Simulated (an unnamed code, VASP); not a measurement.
**CuOs (Cu-Os-Os-Cu stack, (100) layers) in two plane-wave programs**

Wanted: the spread between two codes on one cell, functional and k mesh. The cell is taken from a series of runs on this material, whose earlier steps may have relaxed, scaled, displaced or heated it; both programs get it as it stands.

Program: the unnamed code. Level of theory: plane waves, with VASP 6.6.1 beside it; PBE. Results are calculated unless marked as measured.

### Step 1. Set-up

The cell holds 4 atoms: 2 Cu and 2 Os. Its edges and angles: a = 2.714 Å, b = 2.714 Å, c = 35.295 Å, α = 90.0°, β = 90.0°, γ = 90.0°. It derives from CuOs. Vacuum lies along c.

Structure file:

```xyz
4
Lattice="2.7143 0.0000 0.0000 0.0000 2.7143 0.0000 0.0000 0.0000 35.2953" Properties=species:S:1:pos:R:3
Cu    0.0000    2.7143    5.6587
Cu    1.3571    1.3571   11.0890
Os    1.3571    1.3571    7.4888
Os    0.0000    2.7143    9.2588
```

### Step 2. VASP: zone-centre phonons, PBE

Second derivatives magnify differences that forces hide, and they need a tight electronic threshold.

Lines of VASP's logs that name or quote its potential files are left out.

The input, INCAR:

```
SYSTEM = CuOs
PREC = Accurate
ENCUT = 600
EDIFF = 1E-08
NELM = 120
ISMEAR = 1
SIGMA = 0.2
LREAL = .FALSE.
ALGO = Normal
GGA = PE
NBANDS = 25
LASPH = .TRUE.
LORBIT = 11
LWAVE = .FALSE.
LCHARG = .FALSE.
ISIF = 2
IBRION = 8
GGA_COMPAT = .FALSE.
NELMDL = -8
```

The input, POSCAR:

```
CuOs
1.0
    2.7142996172      0.0000000000      0.0000000000
    0.0000000000      2.7142996172      0.0000000000
    0.0000000000      0.0000000000     35.2952772987
Cu Os
2 2
Direct
    0.0000000000      1.0000000000      0.1603232084
    0.5000000000      0.5000000000      0.3141776677
    0.5000000000      0.5000000000      0.2121763963
    0.0000000000      1.0000000000      0.2623244798
```

The input, KPOINTS:

```
Automatic mesh
0
Gamma
6 6 1
0 0 0
```

Potentials, in the order of the species: Cu and Os (PBE family, release 64).

On the command line:

```bash
$ mpirun -np 1 vasp_std
```

Numbers of over 12 decimals in the logs are rounded to 6 here.

The log of the run:

```text
[banner, memory and clock lines left out]
running    1 mpi-ranks, on    1 nodes
 distrk:  each k-point on    1 cores,    1 groups
 distr:  one band on    1 cores,    1 groups

 POSCAR found type information on POSCAR CuOs
 POSCAR found :  2 types and       4 ions
 LDA part: xc-table for (Slater+PW92), standard interpolation
 POSCAR, INCAR and KPOINTS ok, starting setup
 FFT: planning ... GRIDC
 FFT: planning ... GRID_SOFT
 FFT: planning ... GRID
 WAVECAR not read
 entering main loop
       N       E                     dE             d eps       ncg     rms          rms(c)
DAV:   1     0.315270496845E+03    0.31527E+03   -0.15371E+04   500   0.145E+03
DAV:   2     0.153186474483E+02   -0.29995E+03   -0.27652E+03   543   0.336E+02
DAV:   3    -0.270295905997E+02   -0.42348E+02   -0.39302E+02   789   0.137E+02
DAV:   4    -0.308007321867E+02   -0.37711E+01   -0.34517E+01   679   0.425E+01
DAV:   5    -0.310335810632E+02   -0.23285E+00   -0.23074E+00   728   0.100E+01
DAV:   6    -0.310431638245E+02   -0.95828E-02   -0.93615E-02   710   0.173E+00
DAV:   7    -0.310435631663E+02   -0.39934E-03   -0.39829E-03   712   0.274E-01
DAV:   8    -0.310435708964E+02   -0.77301E-05   -0.75643E-05   726   0.347E-02    0.263E+01
DAV:   9    -0.340075536462E+02   -0.29640E+01   -0.55949E+01   679   0.215E+02    0.192E+01
DAV:  10    -0.279154673262E+02    0.60921E+01   -0.30753E+01   664   0.156E+02    0.584E+00
DAV:  11    -0.277204908827E+02    0.19498E+00   -0.54440E+00   830   0.483E+01    0.264E+00
DAV:  12    -0.276139962486E+02    0.10649E+00   -0.78907E-01   831   0.211E+01    0.564E-01
DAV:  13    -0.276157322343E+02   -0.17360E-02   -0.83318E-02   569   0.269E+00    0.494E-01
DAV:  14    -0.276135950143E+02    0.21372E-02   -0.24524E-03   701   0.443E-01    0.218E-01
[...]
DAV:  26    -0.276123941468E+02   -0.11556E-05   -0.51831E-08   462   0.500E-03    0.179E-04
DAV:  27    -0.276123946519E+02   -0.50508E-06   -0.15576E-08   419   0.228E-03    0.206E-04
DAV:  28    -0.276123947662E+02   -0.11428E-06   -0.35993E-09   378   0.765E-04    0.900E-05
DAV:  29    -0.276123949919E+02   -0.22574E-06   -0.62936E-09   351   0.591E-04    0.966E-05
DAV:  30    -0.276123950245E+02   -0.32598E-07   -0.25288E-09   370   0.146E-03    0.124E-04
DAV:  31    -0.276123950640E+02   -0.39447E-07   -0.82761E-10   310   0.104E-03    0.292E-05
DAV:  32    -0.276123950909E+02   -0.26971E-07   -0.18923E-10   309   0.152E-04    0.625E-05
DAV:  33    -0.276123950975E+02   -0.65597E-08    0.18439E-11   318   0.274E-04
   1 F= -.27612395E+02 E0= -.27612861E+02  d E =0.139803E-02
 Linear response reoptimize wavefunctions to high precision
DAV:   1    -0.276123950996E+02   -0.21200E-08    0.13496E-10   348   0.908E-05
DAV:   2    -0.276123950997E+02   -0.72760E-10    0.17218E-10   262   0.663E-05
 Linear response DOF=           4
 Linear response progress:
  Degree of freedom:   1/  4
       N       E                     dE             d eps       ncg     rms          rms(c)
RMM:   1    -0.234847779988E+00   -0.23485E+00   -0.10492E-01  1170   0.361E+00
RMM:   2    -0.235557080989E+00   -0.70930E-03   -0.76446E-03  1024   0.113E+00    0.894E-02
RMM:   3    -0.235577848721E+00   -0.20768E-04   -0.98059E-04  1185   0.256E-01    0.593E-02
RMM:   4    -0.235485754556E+00    0.92094E-04   -0.28979E-04  1141   0.118E-01    0.196E-02
RMM:   5    -0.235518304626E+00   -0.32550E-04   -0.37741E-05   974   0.590E-02    0.437E-02
RMM:   6    -0.235482584147E+00    0.35720E-04   -0.97507E-06   904   0.415E-02    0.535E-03
RMM:   7    -0.235479666781E+00    0.29174E-05   -0.71470E-06  1191   0.174E-02    0.353E-03
RMM:   8    -0.235476526682E+00    0.31401E-05   -0.11391E-06  1022   0.117E-02    0.114E-03
RMM:   9    -0.235474033116E+00    0.24936E-05   -0.48859E-07  1213   0.439E-03    0.602E-04
RMM:  10    -0.235472406899E+00    0.16262E-05   -0.50080E-08  1115   0.182E-03    0.456E-04
RMM:  11    -0.235468563826E+00    0.38431E-05   -0.36103E-08  1097   0.146E-03    0.294E-04
RMM:  12    -0.235468150561E+00    0.41326E-06   -0.12319E-08  1143   0.805E-04    0.664E-05
RMM:  13    -0.235468502399E+00   -0.35184E-06   -0.10910E-08  1383   0.365E-04    0.265E-05
RMM:  14    -0.235468647444E+00   -0.14505E-06   -0.10214E-08  1407   0.183E-04    0.175E-05
RMM:  15    -0.235468611774E+00    0.35670E-07   -0.11749E-08  1236   0.160E-04    0.105E-05
RMM:  16    -0.235468594196E+00    0.17578E-07   -0.11687E-08  1349   0.148E-04    0.400E-06
RMM:  17    -0.235468614929E+00   -0.20732E-07   -0.11174E-08  1434   0.135E-04    0.121E-06
RMM:  18    -0.235468616379E+00   -0.14502E-08   -0.11113E-08  1441   0.130E-04    0.454E-07
 first order change of Fermi-energy  -0.13075E-02
 force on displaced ion       1 direction 1 :  -2.624   0.000   0.000
 Linear response progress:
  Degree of freedom:   2/  4
       N       E                     dE             d eps       ncg     rms          rms(c)
RMM:   1    -0.260576369732E+00   -0.26058E+00   -0.11088E-01   741   0.353E+00
RMM:   2    -0.260659733816E+00   -0.83364E-04   -0.86447E-03   621   0.112E+00    0.163E-01
RMM:   3    -0.261127066334E+00   -0.46733E-03   -0.30262E-03   570   0.665E-01    0.191E-01
RMM:   4    -0.261069735744E+00    0.57331E-04   -0.10940E-03   562   0.489E-01    0.161E-01
RMM:   5    -0.260925985810E+00    0.14375E-03   -0.35677E-04   634   0.197E-01    0.115E-01
RMM:   6    -0.261114485951E+00   -0.18850E-03   -0.22198E-04   614   0.185E-01    0.452E-02
RMM:   7    -0.261056478223E+00    0.58008E-04   -0.11399E-04   581   0.129E-01    0.156E-02
RMM:   8    -0.261020890221E+00    0.35588E-04   -0.26205E-05   645   0.601E-02    0.872E-03
RMM:   9    -0.261013183217E+00    0.77070E-05   -0.13809E-05   743   0.249E-02    0.268E-03
RMM:  10    -0.261006139300E+00    0.70439E-05    0.35362E-08   694   0.754E-03    0.148E-03
RMM:  11    -0.261001328538E+00    0.48108E-05   -0.65590E-07   749   0.396E-03    0.664E-04
RMM:  12    -0.260999492918E+00    0.18356E-05   -0.24660E-07   747   0.215E-03    0.219E-04
RMM:  13    -0.261000259395E+00   -0.76648E-06   -0.31060E-08   807   0.829E-04    0.121E-04
RMM:  14    -0.260999968937E+00    0.29046E-06    0.29490E-09   847   0.373E-04    0.823E-05
RMM:  15    -0.260999736487E+00    0.23245E-06    0.28075E-08   726   0.382E-04    0.555E-05
RMM:  18    -0.261000298648E+00   -0.22740E-06   -0.12841E-09   862   0.249E-04    0.177E-05
RMM:  19    -0.261000404070E+00   -0.10542E-06    0.32942E-09   819   0.201E-04    0.161E-05
RMM:  20    -0.261000452391E+00   -0.48321E-07    0.34865E-10   808   0.200E-04    0.137E-05
RMM:  21    -0.261000383908E+00    0.68483E-07    0.73935E-09   796   0.185E-04    0.470E-06
RMM:  22    -0.261000358188E+00    0.25720E-07    0.45303E-09   916   0.177E-04    0.455E-06
RMM:  23    -0.261000376506E+00   -0.18318E-07    0.35323E-09   888   0.177E-04    0.299E-06
RMM:  24    -0.261000363462E+00    0.13044E-07    0.47536E-09   756   0.169E-04    0.840E-07
RMM:  25    -0.261000353331E+00    0.10132E-07    0.43192E-09   887   0.168E-04    0.148E-06
RMM:  26    -0.261000357847E+00   -0.45165E-08    0.43180E-09   745   0.166E-04    0.576E-07
 first order change of Fermi-energy  -0.10498E+00
 force on displaced ion       1 direction 3 :  -0.000  -0.000  -6.184
 Linear response progress:
  Degree of freedom:   3/  4
       N       E                     dE             d eps       ncg     rms          rms(c)
RMM:   1    -0.201381683206E+00   -0.20138E+00   -0.12218E-01  1442   0.230E+00
RMM:   2    -0.196982165594E+00    0.43995E-02   -0.44178E-03   943   0.878E-01    0.135E-01
RMM:   3    -0.196416930632E+00    0.56523E-03   -0.17719E-03  1179   0.319E-01    0.870E-02
RMM:   4    -0.196997308414E+00   -0.58038E-03   -0.55434E-04  1081   0.282E-01    0.242E-01
RMM:   5    -0.195993065597E+00    0.10042E-02   -0.33004E-04   982   0.220E-01    0.115E-02
RMM:   6    -0.196035677388E+00   -0.42612E-04   -0.14072E-04  1224   0.661E-02    0.981E-03
RMM:   7    -0.196046856695E+00   -0.11179E-04   -0.94638E-06  1170   0.227E-02    0.597E-03
RMM:   8    -0.196060687391E+00   -0.13831E-04   -0.66136E-06  1207   0.160E-02    0.323E-03
RMM:   9    -0.196053626106E+00    0.70613E-05   -0.97371E-07  1163   0.712E-03    0.123E-03
RMM:  10    -0.196052040360E+00    0.15857E-05   -0.76803E-08  1152   0.406E-03    0.759E-04
RMM:  11    -0.196050604000E+00    0.14364E-05   -0.11604E-07  1165   0.231E-03    0.411E-04
RMM:  12    -0.196048373072E+00    0.22309E-05   -0.91628E-08  1375   0.104E-03    0.684E-05
RMM:  13    -0.196048281558E+00    0.91514E-07   -0.19733E-08  1349   0.347E-04    0.322E-05
RMM:  14    -0.196048199772E+00    0.81786E-07   -0.28567E-08  1325   0.211E-04    0.211E-05
RMM:  15    -0.196048235519E+00   -0.35747E-07   -0.23544E-08  1388   0.169E-04    0.959E-06
RMM:  16    -0.196048249070E+00   -0.13551E-07   -0.24973E-08  1373   0.152E-04    0.205E-06
RMM:  17    -0.196048246331E+00    0.27396E-08   -0.26534E-08  1484   0.146E-04    0.116E-06
 first order change of Fermi-energy   0.41201E-03
 force on displaced ion       3 direction 1 : -12.017   0.000  -0.008
 Linear response progress:
  Degree of freedom:   4/  4
       N       E                     dE             d eps       ncg     rms          rms(c)
RMM:   1    -0.283962793972E+00   -0.28396E+00   -0.12472E-01   851   0.319E+00
RMM:   2    -0.275369139123E+00    0.85937E-02   -0.55514E-03   556   0.149E+00    0.234E-01
RMM:   3    -0.278036293121E+00   -0.26672E-02   -0.45143E-03   712   0.566E-01    0.388E-01
RMM:   4    -0.276107827703E+00    0.19285E-02   -0.79513E-04   589   0.308E-01    0.199E-01
RMM:   5    -0.275997307771E+00    0.11052E-03   -0.77731E-04   594   0.354E-01    0.143E-01
RMM:   6    -0.276186717774E+00   -0.18941E-03   -0.10364E-03   608   0.371E-01    0.605E-02
RMM:   7    -0.276145591295E+00    0.41126E-04   -0.24865E-04   563   0.215E-01    0.193E-02
RMM:   8    -0.276152562550E+00   -0.69713E-05   -0.95319E-05   684   0.793E-02    0.136E-02
RMM:   9    -0.276133655511E+00    0.18907E-04   -0.19677E-05   687   0.343E-02    0.630E-03
RMM:  10    -0.276113321337E+00    0.20334E-04   -0.93437E-06   728   0.212E-02    0.243E-03
RMM:  11    -0.276112214730E+00    0.11066E-05   -0.82237E-07   637   0.108E-02    0.155E-03
RMM:  12    -0.276106648354E+00    0.55664E-05   -0.80526E-07   739   0.460E-03    0.619E-04
RMM:  13    -0.276105965432E+00    0.68292E-06   -0.12078E-07   765   0.184E-03    0.323E-04
RMM:  14    -0.276105970033E+00   -0.46011E-08   -0.32529E-08   824   0.731E-04    0.165E-04
 first order change of Fermi-energy   0.26497E+00
 force on displaced ion       3 direction 3 :   0.000   0.000 -17.230
 Linear response finished
```

From OUTCAR (step 2):

```text
ion  position               nearest neighbor table
   1  0.000  0.000  0.160-   3 2.65   3 2.65   3 2.65   3 2.65
   2  0.500  0.500  0.314-   4 2.65   4 2.65   4 2.65   4 2.65
   3  0.500  0.500  0.212-   4 2.61   4 2.61   4 2.61   4 2.61   1 2.65   1 2.65   1 2.65   1 2.65

  LATTYP: Found a simple tetragonal cell.
 ALAT       =     2.7142996172
 C/A-ratio  =    13.0034566100

 Subroutine GETGRP returns: Found 16 space group operations
 (whereof  8 operations were pure point group operations)

The static configuration has the point symmetry C_4v.
 The point group associated with its full space group is D_4h.

 Found     10 irreducible k-points:

   k-points           NKPTS =     10   k-points in BZ     NKDIM =     10   number of bands    NBANDS=     25

   dimension x,y,z NGX =    24 NGY =   24 NGZ =  288
   dimension x,y,z NGXF=    48 NGYF=   48 NGZF=  576

   ENCUT  =  600.0 eV  44.10 Ry    6.64 a.u.   5.42  5.42 70.49*2*pi/ulx,y,z

   NELECT =      38.0000    total number of electrons

 k-points in reciprocal lattice and weights: Automatic mesh
   0.00000000  0.00000000  0.00000000       0.028
   0.16666667  0.00000000  0.00000000       0.111
   0.33333333  0.00000000  0.00000000       0.111
   0.50000000  0.00000000  0.00000000       0.056
   0.16666667  0.16666667  0.00000000       0.111
   0.33333333  0.16666667  0.00000000       0.222
   0.50000000  0.16666667  0.00000000       0.111
   0.33333333  0.33333333  0.00000000       0.111
   0.50000000  0.33333333  0.00000000       0.111
   0.50000000  0.50000000  0.00000000       0.028

 average (electrostatic) potential at core
       1 -72.5974       2 -72.5974       3 -54.0665       4 -54.0664

  Total        0.9300304      0.9300304     -0.7453980      0.0000000      0.0000000      0.0000000
  in kB        5.7302765      5.7302765     -4.5926845      0.0000000      0.0000000      0.0000000
  external PRESSURE =       2.2892895 kB  Pullay stress =       0.0000000 kB

  energy-cutoff  :      600.00
  volume of cell :      260.04
      direct lattice vectors                 reciprocal lattice vectors
     2.714299617  0.000000000  0.000000000     0.368419166  0.000000000  0.000000000
     0.000000000  2.714299617  0.000000000     0.000000000  0.368419166  0.000000000
     0.000000000  0.000000000 35.295277299     0.000000000  0.000000000  0.028332402

 POSITION                                       TOTAL-FORCE (eV/Angst)
 -----------------------------------------------------------------------------------
      0.00000      0.00000      5.65865         0.000000     -0.000000     -0.029827
      1.35715      1.35715     11.08899         0.000000      0.000000      0.029827
      1.35715      1.35715      7.48882        -0.000000     -0.000000      0.504668
      0.00000      0.00000      9.25882         0.000000      0.000000     -0.504668
 -----------------------------------------------------------------------------------
    total drift:                                0.000000      0.000000     -0.000062

 Eigenvectors and eigenvalues of the dynamical matrix
 ----------------------------------------------------

   1 f  =    6.294399 THz    39.548875 2PiTHz  209.958548 cm-1    26.031531 meV
             X         Y         Z           dx          dy          dz
      0.000000  0.000000  5.658652    -0.000000    0.000000   -0.292885
      1.357150  1.357150 11.088988     0.000000   -0.000000    0.292885
      1.357150  1.357150  7.488825     0.000000   -0.000000    0.643598
      0.000000  0.000000  9.258815    -0.000000    0.000000   -0.643598

   2 f  =    5.630886 THz    35.379900 2PiTHz  187.826138 cm-1    23.287463 meV
             X         Y         Z           dx          dy          dz
      0.000000  0.000000  5.658652    -0.000000    0.000000   -0.612231
      1.357150  1.357150 11.088988     0.000000   -0.000000   -0.612231
      1.357150  1.357150  7.488825     0.000000   -0.000000    0.353798
      0.000000  0.000000  9.258815    -0.000000    0.000000    0.353798

   3 f  =    5.308072 THz    33.351597 2PiTHz  177.058210 cm-1    21.952410 meV
             X         Y         Z           dx          dy          dz
      0.000000  0.000000  5.658652    -0.135858   -0.023475   -0.000000
      1.357150  1.357150 11.088988     0.135858    0.023475    0.000000
      1.357150  1.357150  7.488825     0.683409    0.118085   -0.000000
      0.000000  0.000000  9.258815    -0.683409   -0.118085   -0.000000

   4 f  =    5.308072 THz    33.351597 2PiTHz  177.058210 cm-1    21.952410 meV
             X         Y         Z           dx          dy          dz
      0.000000  0.000000  5.658652    -0.023475    0.135858    0.000000
      1.357150  1.357150 11.088988     0.023475   -0.135858    0.000000
      1.357150  1.357150  7.488825     0.118085   -0.683409   -0.000000
      0.000000  0.000000  9.258815    -0.118085    0.683409   -0.000000

   5 f  =    4.530371 THz    28.465160 2PiTHz  151.116907 cm-1    18.736100 meV
             X         Y         Z           dx          dy          dz
      0.000000  0.000000  5.658652    -0.000000   -0.000000    0.643598
      1.357150  1.357150 11.088988     0.000000   -0.000000   -0.643598
      1.357150  1.357150  7.488825     0.000000    0.000000    0.292885
      0.000000  0.000000  9.258815    -0.000000   -0.000000   -0.292885

   6 f  =    3.679442 THz    23.118613 2PiTHz  122.732958 cm-1    15.216940 meV
             X         Y         Z           dx          dy          dz
      0.000000  0.000000  5.658652    -0.336567   -0.510173   -0.000000
      1.357150  1.357150 11.088988    -0.336567   -0.510173    0.000000
      1.357150  1.357150  7.488825     0.195815    0.296820   -0.000000
      0.000000  0.000000  9.258815     0.195815    0.296820    0.000000

   7 f  =    3.679442 THz    23.118613 2PiTHz  122.732958 cm-1    15.216940 meV
             X         Y         Z           dx          dy          dz
      0.000000  0.000000  5.658652     0.510173   -0.336567    0.000000
      1.357150  1.357150 11.088988     0.510173   -0.336567    0.000000
      1.357150  1.357150  7.488825    -0.296820    0.195815   -0.000000
      0.000000  0.000000  9.258815    -0.296820    0.195815   -0.000000

   8 f  =    3.058210 THz    19.215302 2PiTHz  102.010916 cm-1    12.647736 meV
             X         Y         Z           dx          dy          dz
      0.000000  0.000000  5.658652     0.572673    0.391200    0.000000
      1.357150  1.357150 11.088988    -0.572673   -0.391200   -0.000000
      1.357150  1.357150  7.488825     0.113844    0.077768    0.000000
      0.000000  0.000000  9.258815    -0.113844   -0.077768   -0.000000

   9 f  =    3.058210 THz    19.215302 2PiTHz  102.010916 cm-1    12.647736 meV
             X         Y         Z           dx          dy          dz
      0.000000  0.000000  5.658652     0.391200   -0.572673   -0.000000
      1.357150  1.357150 11.088988    -0.391200    0.572673    0.000000
      1.357150  1.357150  7.488825     0.077768   -0.113844   -0.000000
      0.000000  0.000000  9.258815    -0.077768    0.113844    0.000000

  10 f/i=    0.000552 THz     0.003470 2PiTHz    0.018421 cm-1     0.002284 meV
             X         Y         Z           dx          dy          dz
      0.000000  0.000000  5.658652    -0.000000   -0.000000   -0.353798
      1.357150  1.357150 11.088988    -0.000000   -0.000000   -0.353798
      1.357150  1.357150  7.488825    -0.000000   -0.000000   -0.612231
      0.000000  0.000000  9.258815    -0.000000   -0.000000   -0.612231

  11 f/i=    0.010428 THz     0.065524 2PiTHz    0.347854 cm-1     0.043128 meV
             X         Y         Z           dx          dy          dz
      0.000000  0.000000  5.658652    -0.084923   -0.345302    0.000000
      1.357150  1.357150 11.088988    -0.084923   -0.345302    0.000000
      1.357150  1.357150  7.488825    -0.145966   -0.593505    0.000000
      0.000000  0.000000  9.258815    -0.145966   -0.593505    0.000000

  12 f/i=    0.010428 THz     0.065524 2PiTHz    0.347854 cm-1     0.043128 meV
             X         Y         Z           dx          dy          dz
      0.000000  0.000000  5.658652    -0.345302    0.084923    0.000000
      1.357150  1.357150 11.088988    -0.345302    0.084923    0.000000
      1.357150  1.357150  7.488825    -0.593505    0.145966    0.000000
      0.000000  0.000000  9.258815    -0.593505    0.145966    0.000000

 ELASTIC MODULI CONTR FROM IONIC RELAXATION (kBar)
 Direction    XX          YY          ZZ          XY          YZ          ZX
 --------------------------------------------------------------------------------
 XX        -214.5482   -214.5482   -372.3544      0.0000     -0.0000     -0.0000
 YY        -214.5482   -214.5482   -372.3544      0.0000     -0.0000     -0.0000
 ZZ        -372.3544   -372.3544   -646.2314      0.0000     -0.0000     -0.0000
 XY           0.0000      0.0000      0.0000      0.0000      0.0000      0.0000
 YZ          -0.0000     -0.0000     -0.0000      0.0000   -253.2311     -0.0000
 ZX          -0.0000     -0.0000     -0.0000      0.0000     -0.0000   -424.4748
 --------------------------------------------------------------------------------
```

[end of part 1 of 2]

[Lines on the potential files, build, host, timing and source positions are cut from VASP's logs without a mark.]

[Logs are printed without paths, hosts, clocks, repeated set-up lines and the standing remarks that a program may print on its own settings, such as how far it seeks lower states.]

[Hosts, paths, dates, database ids (printed as entryN), source tags and the programs' standing remarks are cut or masked in the printed files.]

[VASP runs that did not converge can be left out without a line of their own.]
